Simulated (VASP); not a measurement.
# Be3H (P6_3/mmc) in VASP: further runs, part 2 of 2

VASP 6.6.1.

## Step 3: Relaxation of cell and atoms, r2SCAN

This run uses another cell than the first one, of 7.60 Å³/atom.

The input, POSCAR:

```
Be3H
1.0
    2.4030000000      0.0000000000      0.0000000000
   -1.2015000000      2.0810590450      0.0000000000
    0.0000000000      0.0000000000     12.1580000000
Be H
6 2
Direct
    0.6666666670      0.3333333330      0.2500000000
    0.3333333330      0.6666666670      0.7500000000
    0.6666666670      0.3333333330      0.9149000000
    0.3333333330      0.6666666670      0.4149000000
    0.6666666670      0.3333333330      0.5851000000
    0.3333333330      0.6666666670      0.0851000000
    0.0000000000      0.0000000000      0.5000000000
    0.0000000000      0.0000000000      0.0000000000
```

The input, INCAR.step1:

```
  PREC = Accurate
  ENCUT = 600
  ISMEAR = -1
  SIGMA = 0.05
  LREAL = False
  LASPH = True
  NELM = 80
  GGA = PE
  ALGO = Normal
  EDIFF = 1E-4
  LWAVE = True
  LCHARG = False
```

The input, INCAR.step2:

```
  PREC = Accurate
  ENCUT = 600
  EDIFF = 1E-7
  ISMEAR = -1
  SIGMA = 0.05
  LREAL = False
  LASPH = True
  NELM = 80
  ALGO = Normal
  ISIF = 3
  LWAVE = False
  LCHARG = False
  METAGGA = R2SCAN
  LMIXTAU = True
  IBRION = 2
  NSW = 90
  EDIFFG = -0.015
  ISTART = 1
```

The input, KPOINTS:

```
regular mesh
0
Gamma
  13 13 3
```

Potentials or basis: VASP PAW PBE potentials, release 64 (Be, H).

The run is started by

```console
$ cat potpaw_PBE.64/Be/POTCAR potpaw_PBE.64/H/POTCAR > POTCAR
$ cp INCAR.step1 INCAR
$ mpirun -np 1 vasp_std > vasp.out
$ cp INCAR.step2 INCAR
$ mpirun -np 1 vasp_std > vasp.out
```

OUTCAR:

```text
PREC = Accurate
   ENCUT = 600
   EDIFF = 1E-7
   ISMEAR = -1
   LREAL = False
   LASPH = True
   NELM = 80
   ISIF = 3
   METAGGA = R2SCAN
   IBRION = 2
   NSW = 90
   EDIFFG = -0.015
   ISTART = 1

 ion  position               nearest neighbor table
   1  0.667  0.333  0.250-
   2  0.333  0.667  0.750-
   3  0.667  0.333  0.915-
   4  0.333  0.667  0.415-
   5  0.667  0.333  0.585-
   6  0.333  0.667  0.085-
   7  0.000  0.000  0.500-
   8  0.000  0.000  0.000-

  LATTYP: Found a hexagonal cell.
 ALAT       =     2.4030000000
 C/A-ratio  =     5.0595089471

  Lattice vectors:

 A1 = (   2.4030000000,   0.0000000000,   0.0000000000)
 A2 = (  -1.2015000000,   2.0810590450,   0.0000000000)
 A3 = (   0.0000000000,   0.0000000000,  12.1580000000)

Analysis of symmetry for initial positions (statically):
=====================================================================
 Subroutine PRICEL returns:
 Original cell was already a primitive cell.

 Routine SETGRP: Setting up the symmetry group for a
 hexagonal supercell.

 Subroutine GETGRP returns: Found 24 space group operations
[... 310 lines left out ...]
------------------------ aborting loop because EDIFF is reached ----------------------------------------
[... 79 lines left out ...]
--------------------------------------- Ionic step       22  -------------------------------------------

 number of electron      13.9999999 magnetization

 Free energy of the ion-electron system (eV)
  ---------------------------------------------------
  ext. energy  EPLUGINS =         0.00000000
  ---------------------------------------------------
  free energy    TOTEN  =       -30.22902227 eV

  energy without entropy =      -30.21463138  energy(sigma->0) =      -30.22182683

 E-fermi :   6.1006     XC(G=0): -11.0288

 val. band max:        6.0494407790   @ k =   0.3846   0.2308   0.0000
 cond. band min:       6.1340023466   @ k =   0.3846   0.1538   0.0000
 fundamental gap:      0.0845615676
 Fermi energy:         6.1005984694

 k-point     1 :       0.0000    0.0000    0.0000
  band No.  band energies     occupation
      1      -6.5116      2.00000
      2      -6.2038      2.00000
      3      -5.1472      2.00000
      4      -3.9450      2.00000
      5      -2.9050      2.00000
      6      -1.0424      2.00000
      7       2.1462      2.00000
      8       4.7769      2.00000
      9       7.8519      0.00000
     10      12.9602      0.00000
     11      13.2823      0.00000
     12      20.1914      0.00000
[... 331 lines left out ...]
 k-point    24 :       0.1538    0.0000    0.3333
  band No.  band energies     occupation
      1      -5.6358      2.00000
      2      -5.4786      2.00000
      3      -4.1213      2.00000
      4      -3.5572      2.00000
      5      -1.5482      2.00000
      6      -0.6408      2.00000
      7       3.4269      2.00000
      8       4.7405      2.00000
      9       9.3410      0.00000
     10      11.3408      0.00000
     11      15.9130      0.00000
     12      18.1806      0.00000

 [... further k-points ...]

------------------------ aborting loop because EDIFF is reached ----------------------------------------

  FORCE on cell =-STRESS in cart. coord.  units (eV):
  Direction    XX          YY          ZZ          XY          YZ          ZX
  --------------------------------------------------------------------------------------
  -------------------------------------------------------------------------------------
  Total        0.0252882      0.0252882      0.0133476      0.0000000      0.0000000      0.0000000
  in kB        0.7167350      0.7167350      0.3783081      0.0000000      0.0000000      0.0000000
  external PRESSURE =       0.6039260 kB  Pullay stress =       0.0000000 kB
[... 23 lines left out ...]
  FREE ENERGIE OF THE ION-ELECTRON SYSTEM (eV)
  ---------------------------------------------------
  free  energy   TOTEN  =       -30.2290222681 eV

  energy  without entropy=      -30.2146313824  energy(sigma->0) =      -30.22182683

 reached required accuracy - stopping structural energy minimisation
```

OUTCAR.step1:

```text
PREC = Accurate
   ENCUT = 600
   ISMEAR = -1
   LREAL = False
   LASPH = True
   NELM = 80
[... 606 lines left out ...]
     -0.00000      1.38737      1.03465         0.000000     -0.000000      0.811722
      0.00000      0.00000      6.07900        -0.000000     -0.000000      0.000000
      0.00000      0.00000      0.00000        -0.000000     -0.000000      0.000000
 -----------------------------------------------------------------------------------
    total drift:                               -0.000000     -0.000000      0.000000

  FREE ENERGIE OF THE ION-ELECTRON SYSTEM (eV)
  ---------------------------------------------------
  free  energy   TOTEN  =       -25.7961770105 eV

  energy  without entropy=      -25.7752682734  energy(sigma->0) =      -25.78572264
```

OSZICAR.step1:

```text
N       E                     dE             d eps       ncg     rms          rms(c)
DAV:   1     0.654474146294E+01    0.65447E+01   -0.54832E+03  1008   0.105E+03
DAV:   2    -0.246202001194E+02   -0.31165E+02   -0.29385E+02  1388   0.149E+02
DAV:   3    -0.259661654025E+02   -0.13460E+01   -0.12727E+01  1408   0.253E+01
DAV:   4    -0.259920383674E+02   -0.25873E-01   -0.25550E-01  1292   0.327E+00
DAV:   5    -0.259925225537E+02   -0.48419E-03   -0.48395E-03  1344   0.355E-01    0.277E+00
DAV:   6    -0.258538490731E+02    0.13867E+00   -0.64874E-02  1216   0.160E+00    0.158E+00
DAV:   7    -0.257968814940E+02    0.56968E-01   -0.69359E-02  1184   0.182E+00    0.223E-01
DAV:   8    -0.257963621892E+02    0.51930E-03   -0.17452E-03  1304   0.380E-01    0.118E-01
DAV:   9    -0.257961800886E+02    0.18210E-03   -0.52372E-04  1168   0.164E-01    0.113E-02
DAV:  10    -0.257961770105E+02    0.30781E-05   -0.42749E-05   680   0.547E-02
   1 F= -.25796177E+02 E0= -.25785723E+02  d E =-.209087E-01
```

Wall time 34 min (1 thread of AMD EPYC 9R45 (Zen 5), shared host); peak memory 0.19 GiB.

Results:

```yaml
Free_energy: -30.2290 eV
Relaxed_volume: 7.07 Å³/atom
Relaxed_cell: a = 2.218 Å, b = 2.218 Å, c = 13.264 Å, α = 90.00°, β = 90.00°, γ = 120.00°
Space_group_after_relaxing_to_0.1_Å: P6_3/mmc (No. 194)
Energy_gained_by_relaxing: 126.5 meV/atom
Ionic_steps: 22
Pressure_after_relaxing: 0.1 GPa
Largest_force_after_relaxing: 0.006 eV/Å
Band_gap_on_the_k_mesh: zero (bands 7 and 8 overlap by 2.75 eV)
```

Forces on the atoms (eV/Å):
```
Be   0.000  0.000  0.000
Be   0.000  0.000  0.000
Be   0.000  0.000  0.006
Be   0.000  0.000  0.006
Be   0.000  0.000 -0.006
Be   0.000  0.000 -0.006
H    0.000  0.000  0.000
H    0.000  0.000  0.000
```

The path:
| step | energy change (eV) | largest force (eV/Å) | pressure (GPa) | volume (Å³) |
| --- | --- | --- | --- | --- |
| 1 | 0.0000 | 0.8222 | -6.95 | 60.80 |
| 2 | -0.2363 | 0.7697 | -3.16 | 57.94 |
| 3 | -0.3857 | 0.4275 | 6.13 | 53.26 |
| 4 | -0.3889 | 0.4880 | 4.78 | 53.83 |
| 5 | -0.4747 | 0.2115 | 2.88 | 54.78 |
| 6 | -0.4936 | 0.0202 | 1.88 | 55.51 |
| 7 | -0.5524 | 0.1549 | -0.49 | 56.75 |
| 8 | -0.6509 | 0.2725 | -6.58 | 60.47 |
| 9 | -0.6591 | 0.2395 | -8.39 | 61.81 |
| 10 | -0.6725 | 0.2249 | -8.57 | 61.95 |
| 11 | -0.7051 | 0.1730 | -9.10 | 62.35 |
| 12 | -0.7322 | 0.0191 | -10.01 | 63.12 |
| 13 | -0.7766 | 0.0090 | -9.27 | 62.51 |
| 14 | -0.8907 | 0.0991 | -6.86 | 60.69 |
| 15 | -0.9934 | 0.2387 | -0.84 | 57.14 |
| 16 | -0.9934 | 0.2338 | -1.06 | 57.26 |
| 17 | -0.9989 | 0.2004 | -0.87 | 57.13 |
| 18 | -1.0091 | 0.0988 | -0.26 | 56.74 |
| 19 | -1.0005 | 0.1105 | 1.06 | 55.96 |
| 20 | -1.0107 | 0.0423 | 0.10 | 56.52 |
| 21 | -1.0116 | 0.0232 | 0.08 | 56.52 |
| 22 | -1.0119 | 0.0057 | 0.06 | 56.53 |

Final structure:
```
Be H
1.0
     2.21834    0.00000    0.00000
    -1.10917    1.92114    0.00000
     0.00000    0.00000   13.26423
Be H
6 2
Direct
  0.66667 0.33333 0.25000
  0.33333 0.66667 0.75000
  0.66667 0.33333 0.89133
  0.33333 0.66667 0.39133
  0.66667 0.33333 0.60867
  0.33333 0.66667 0.10867
  0.00000 0.00000 0.50000
  0.00000 0.00000 0.00000
```

Caveat: the PAW data sets were made with another functional, which shifts forces and pressure a little.
